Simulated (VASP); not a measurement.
# RbCdBr2Cl (P4/mmm) in VASP: single point with LDA

Aim: the single point of RbCdBr2Cl with LDA.

All numbers are computed with VASP 6.6.1; they aren't measurements. Logs are shortened: lines on timing, memory, paths and dates and some standing lists are left out, and cuts for length are marked.

### Step 1. The cell of the first run

It takes space group P4/mmm (No. 123, tetragonal). The conventional cell has a = 5.548 Å, b = 5.548 Å, c = 5.548 Å, α = 90.00°, β = 90.00°, γ = 90.00°. Within 5.2 Å of Rb (site symmetry 4/mmm) lie 8 Br at 3.92 Å and 4 Cl at 3.92 Å and 8 Cd at 4.81 Å. Within 3.7 Å of Cd (site symmetry 4/mmm) lie 4 Br at 2.77 Å and 2 Cl at 2.77 Å. Within 3.7 Å of Br (site symmetry mmm) lie 2 Cd at 2.77 Å. Cl (site symmetry 4/mmm) has 2 Cd at 2.77 Å within 3.7 Å.

### Step 2. Single point, LDA

File INCAR:

```
PREC     = Accurate       # precision mode
ENCUT    = 520            # plane-wave cutoff, eV
EDIFF    = 1E-6           # SCF threshold, eV
ISMEAR   = 0              # smearing method
SIGMA    = 0.1            # smearing width, eV
LREAL    = F              # projectors in reciprocal space
LASPH    = T              # aspherical terms in the spheres
NELM     = 60             # most SCF steps
ALGO     = Normal         # electronic algorithm
ISIF     = 2              # what is computed and relaxed
LWAVE    = F              # write WAVECAR
LCHARG   = F              # write CHGCAR
NBANDS   = 29             # bands
```

File KPOINTS:

```
regular mesh
0
Gamma
  4 4 4
```

File POSCAR:

```
RbCdBr2Cl
1.0
    5.5484000000      0.0000000000      0.0000000000
    0.0000000000      5.5484000000      0.0000000000
    0.0000000000      0.0000000000      5.5484000000
Rb Cd Br Cl
1 1 2 1
Direct
    0.0000000000      0.0000000000      0.0000000000
    0.5000000000      0.5000000000      0.5000000000
    0.5000000000      0.0000000000      0.5000000000
    0.0000000000      0.5000000000      0.5000000000
    0.5000000000      0.5000000000      0.0000000000
```

Potentials or basis: VASP PAW LDA potentials, release 64 (Rb_sv, Cd, Br, Cl).

Launch:

```bash
$ cat potpaw_LDA.64/Rb_sv/POTCAR potpaw_LDA.64/Cd/POTCAR potpaw_LDA.64/Br/POTCAR potpaw_LDA.64/Cl/POTCAR > POTCAR
$ mpirun -np 1 vasp_std > vasp.out
```

OUTCAR:

```text
PREC = Accurate
   ENCUT = 520
   EDIFF = 1E-6
   ISMEAR = 0
   LREAL = F
   LASPH = T
   NELM = 60
   ISIF = 2

 ion  position               nearest neighbor table
   1  0.000  0.000  0.000-   3 3.92   4 3.92   5 3.92   3 3.92   4 3.92   4 3.92   5 3.92   4 3.92
                             3 3.92   5 3.92   3 3.92   5 3.92
   2  0.500  0.500  0.500-   3 2.77   4 2.77   5 2.77   5 2.77   3 2.77   4 2.77
   3  0.500  0.000  0.500-   2 2.77   2 2.77   1 3.92   1 3.92   1 3.92   1 3.92
   4  0.000  0.500  0.500-   2 2.77   2 2.77   1 3.92   1 3.92   1 3.92   1 3.92
   5  0.500  0.500  0.000-   2 2.77   2 2.77   1 3.92   1 3.92   1 3.92   1 3.92

  LATTYP: Found a simple cubic cell.
 ALAT       =     5.5484000000

  Lattice vectors:

 A1 = (   5.5484000000,   0.0000000000,   0.0000000000)
 A2 = (   0.0000000000,   5.5484000000,   0.0000000000)
 A3 = (   0.0000000000,   0.0000000000,   5.5484000000)

Analysis of symmetry for initial positions (statically):
=====================================================================
 Subroutine PRICEL returns:
 Original cell was already a primitive cell.

 Routine SETGRP: Setting up the symmetry group for a
 simple cubic supercell.

 Subroutine GETGRP returns: Found 16 space group operations
 (whereof 16 operations were pure point group operations)
 out of a pool of 48 trial point group operations.

The static configuration has the point symmetry D_4h.

Analysis of symmetry for dynamics (positions and initial velocities):
=====================================================================
 Subroutine PRICEL returns:
 Original cell was already a primitive cell.

 Routine SETGRP: Setting up the symmetry group for a
 simple cubic supercell.

 Subroutine GETGRP returns: Found 16 space group operations
 (whereof 16 operations were pure point group operations)
 out of a pool of 48 trial point group operations.

The dynamic configuration has the point symmetry D_4h.

 Subroutine INISYM returns: Found 16 space group operations
 (whereof 16 operations are pure point group operations),
 and found     1 'primitive' translations

----------------------------------------------------------------------------------------

                                     Primitive cell

  volume of cell :     170.8061

  direct lattice vectors                    reciprocal lattice vectors
     5.548400000  0.000000000  0.000000000     0.180232139  0.000000000  0.000000000
     0.000000000  5.548400000  0.000000000     0.000000000  0.180232139  0.000000000
     0.000000000  0.000000000  5.548400000     0.000000000  0.000000000  0.180232139

  length of vectors
     5.548400000  5.548400000  5.548400000     0.180232139  0.180232139  0.180232139

  position of ions in fractional coordinates (direct lattice)
     0.000000000  0.000000000  0.000000000
     0.500000000  0.500000000  0.500000000
     0.500000000  0.000000000  0.500000000
     0.000000000  0.500000000  0.500000000
     0.500000000  0.500000000  0.000000000

  ion indices of the primitive-cell ions
   primitive index   ion index
                 1           1
                 2           2
                 3           3
                 4           4
                 5           5

----------------------------------------------------------------------------------------

 KPOINTS: regular mesh

Automatic generation of k-mesh.
 Grid dimensions read from file:
 generate k-points for:    4    4    4

 Generating k-lattice:

  Cartesian coordinates                     Fractional coordinates (reciprocal lattice)
     0.045058035  0.000000000  0.000000000     0.250000000  0.000000000  0.000000000
     0.000000000  0.045058035  0.000000000     0.000000000  0.250000000  0.000000000
     0.000000000  0.000000000  0.045058035     0.000000000  0.000000000  0.250000000

  Length of vectors
     0.045058035  0.045058035  0.045058035

  Shift w.r.t. Gamma in fractional coordinates (k-lattice)
     0.000000000  0.000000000  0.000000000

 Subroutine IBZKPT returns following result:
 ===========================================

 Found     18 irreducible k-points:

 Following reciprocal coordinates:
            Coordinates               Weight
  0.000000  0.000000  0.000000      1.000000
  0.250000  0.000000  0.000000      4.000000
  0.000000  0.000000  0.250000      2.000000
  0.500000  0.000000  0.000000      2.000000
  0.000000  0.000000  0.500000      1.000000
  0.250000  0.250000  0.000000      4.000000
[... 10 lines left out ...]
  0.250000  0.500000  0.500000      4.000000
  0.500000  0.500000  0.500000      1.000000
   k-points           NKPTS =     18   k-points in BZ     NKDIM =     18   number of bands    NBANDS=     29
   number of dos      NEDOS =    301   number of ions     NIONS =      5
   total plane-waves  NPLWV =  74088
   dimension x,y,z NGX =    42 NGY =   42 NGZ =   42
   dimension x,y,z NGXF=    84 NGYF=   84 NGZF=   84
   ions per type =               1   1   2   1
   NGX,Y,Z   is equivalent  to a cutoff of  12.58, 12.58, 12.58 a.u.
   NGXF,Y,Z  is equivalent  to a cutoff of  25.17, 25.17, 25.17 a.u.
 SYSTEM =  unknown system
   PREC   = accura    normal or accurate (medium, high low for compatibility)
   ISTART =      0    job   : 0-new  1-cont  2-samecut
   ICHARG =      2    charge: 1-file 2-atom 10-const
   ISPIN  =      1    spin polarized calculation?
   LNONCOLLINEAR =      F non collinear calculations
   LSORBIT =      F    spin-orbit coupling
   LASPH  =      T    aspherical Exc in radial PAW
   ENCUT  =  520.0 eV  38.22 Ry    6.18 a.u.  10.32 10.32 10.32*2*pi/ulx,y,z
   NELM   =     60;   NELMIN=  2; NELMDL= -5     # of ELM steps
   EDIFF  = 0.1E-05   stopping-criterion for ELM
   LREAL  =      F    real-space projection
   EDIFFG = 0.1E-04   stopping-criterion for IOM
   NSW    =      0    number of steps for IOM
   IBRION =     -1    ionic relax: 0-MD 1-quasi-New 2-CG
   NFREE  =      0    steps in history (QN), initial steepest desc. (CG)
   ISIF   =      2    stress and relaxation
   ISYM   =      2    0-nonsym 1-usesym 2-fastsym
   POTIM  = 0.5000    time-step for ionic-motion
   TEBEG  =    0.0;   TEEND  =   0.0 temperature during run
   PSTRESS=    0.0 pullay stress
   NELECT =      42.0000    total number of electrons
   NUPDOWN=      -1.0000    fix difference up-down
   EMIN   =  10.00;   EMAX   =-10.00  energy-range for DOS
   EFERMI =   0.00;   METHOD = LEGACY
   ISMEAR =     0;   SIGMA  =   0.10  broadening in eV -4-tet -1-fermi 0-gaus
   EFERMI_NEDOS =   21; number of points for ismear=-14 and -15
   IALGO  =     38    algorithm
   IMIX   =      4    mixing-type and parameters
     AMIX     =   0.40;   BMIX     =  1.00
     AMIX_MAG =   1.60;   BMIX_MAG =  1.00
  volume/ion in A,a.u.               =      34.16       230.53
  Fermi-wavevector in a.u.,A,eV,Ry     =   1.025629  1.938157 14.312162  1.051914
  Thomas-Fermi vector in A             =   2.159479
   LORBIT       =      0    0 simple, 1 ext, 2 COOP (PROOUT), +10 PAW based schemes
   GGA     = CA    functional components
   LHFCALC =     F    Hartree Fock is set to
   AEXX    =    0.0000 exact exchange contribution
   IVDW    =     0    specifies the selected vdW correction
   LEPSILON=     F    determine dielectric tensor
   LRPA    =     F    only Hartree local field effects (RPA)
 non-spin polarized calculation
 Gauss-broadening in eV      SIGMA  =   0.10
  energy-cutoff  :      520.00
  volume of cell :      170.81
 maximum number of plane-waves:      4636
 NGX is ok and might be reduce to    42
   NGX = 21   NGY = 21   NGZ = 21

 number of electron      42.0000007 magnetization

 Free energy of the ion-electron system (eV)
  ---------------------------------------------------
  ext. energy  EPLUGINS =         0.00000000
  ---------------------------------------------------
  free energy    TOTEN  =       -15.06655946 eV

  energy without entropy =      -15.06655805  energy(sigma->0) =      -15.06655876

 E-fermi :  -0.8368     XC(G=0):  -8.2983

 val. band max:       -1.1221194848   @ k =   0.5000   0.5000   0.5000
 cond. band min:      -0.5689764016   @ k =   0.0000   0.0000   0.0000
 fundamental gap:      0.5531430832
 Fermi energy:        -0.8368194605

 k-point     1 :       0.0000    0.0000    0.0000
  band No.  band energies     occupation
      1     -26.0679      2.00000
      2     -14.5239      2.00000
      3     -14.1285      2.00000
      4     -13.9494      2.00000
      5     -10.2095      2.00000
      6     -10.1959      2.00000
[... 21 lines left out ...]
     28       5.9911      0.00000
     29       8.9045      0.00000

 k-point     2 :       0.2500    0.0000    0.0000
  band No.  band energies     occupation
      1     -26.0677      2.00000
      2     -14.4539      2.00000
      3     -14.1515      2.00000
      4     -13.9573      2.00000
      5     -10.2070      2.00000
      6     -10.1938      2.00000
[... 21 lines left out ...]
     28       6.4256      0.00000
     29       7.8827      0.00000

 k-point     3 :       0.0000    0.0000    0.2500
  band No.  band energies     occupation
      1     -26.0677      2.00000
      2     -14.4930      2.00000
      3     -14.1267      2.00000
      4     -13.9525      2.00000
      5     -10.2020      2.00000
      6     -10.1932      2.00000
[... 21 lines left out ...]
     28       6.3877      0.00000
     29       7.5734      0.00000

 k-point     4 :       0.5000    0.0000    0.0000
  band No.  band energies     occupation
      1     -26.0675      2.00000
      2     -14.3593      2.00000
      3     -14.1979      2.00000
      4     -13.9651      2.00000
      5     -10.2044      2.00000
      6     -10.1917      2.00000
[... 405 lines left out ...]
     28       6.7749      0.00000
     29       7.2869      0.00000

 k-point    17 :       0.2500    0.5000    0.5000
  band No.  band energies     occupation
      1     -26.0669      2.00000
      2     -14.2408      2.00000
      3     -14.1940      2.00000
      4     -13.9520      2.00000
      5     -10.2216      2.00000
      6     -10.2085      2.00000
[... 21 lines left out ...]
     28       7.0761      0.00000
     29       7.2189      0.00000

 k-point    18 :       0.5000    0.5000    0.5000
  band No.  band energies     occupation
      1     -26.0667      2.00000
      2     -14.1889      2.00000
      3     -14.1889      2.00000
      4     -13.9482      2.00000
      5     -10.2327      2.00000
      6     -10.2166      2.00000
[... 21 lines left out ...]
     28       6.7939      0.00000
     29       7.0985      0.00000

------------------------ aborting loop because EDIFF is reached ----------------------------------------

  FORCE on cell =-STRESS in cart. coord.  units (eV):
  Direction    XX          YY          ZZ          XY          YZ          ZX
  --------------------------------------------------------------------------------------
  -------------------------------------------------------------------------------------
  Total       -3.5406149     -3.5406149     -4.9483478      0.0000000     -0.0000000      0.0000000
  in kB      -33.2113081    -33.2113081    -46.4159787      0.0000000     -0.0000000      0.0000000
  external PRESSURE =     -37.6128650 kB  Pullay stress =       0.0000000 kB

 VOLUME and BASIS-vectors are now :
 -----------------------------------------------------------------------------
  energy-cutoff  :      520.00
  volume of cell :      170.81
      direct lattice vectors                 reciprocal lattice vectors
     5.548400000  0.000000000  0.000000000     0.180232139  0.000000000  0.000000000
     0.000000000  5.548400000  0.000000000     0.000000000  0.180232139  0.000000000
     0.000000000  0.000000000  5.548400000     0.000000000  0.000000000  0.180232139

 POSITION                                       TOTAL-FORCE (eV/Angst)
 -----------------------------------------------------------------------------------
      0.00000      0.00000      0.00000         0.000000      0.000000      0.000000
      2.77420      2.77420      2.77420         0.000000      0.000000      0.000000
      2.77420      0.00000      2.77420         0.000000      0.000000      0.000000
      0.00000      2.77420      2.77420         0.000000      0.000000      0.000000
      2.77420      2.77420      0.00000         0.000000      0.000000      0.000000
 -----------------------------------------------------------------------------------
    total drift:                                0.000000     -0.000000     -0.000000

  FREE ENERGIE OF THE ION-ELECTRON SYSTEM (eV)
  ---------------------------------------------------
  free  energy   TOTEN  =       -15.0665594643 eV

  energy  without entropy=      -15.0665580524  energy(sigma->0) =      -15.06655876
```

Wall time 67 s (1 thread of AMD EPYC 7R43 (Zen 3), shared host); peak memory 0.24 GiB.

What came out:

* Free energy: -15.0666 eV
* Pressure: -3.8 GPa
* Band gap on the k mesh: 0.55 eV, indirect (least direct gap 1.05 eV)

Stress tensor (GPa, compression positive):
```
-3.32  0.00  0.00
 0.00 -3.32  0.00
 0.00  0.00 -4.64
```
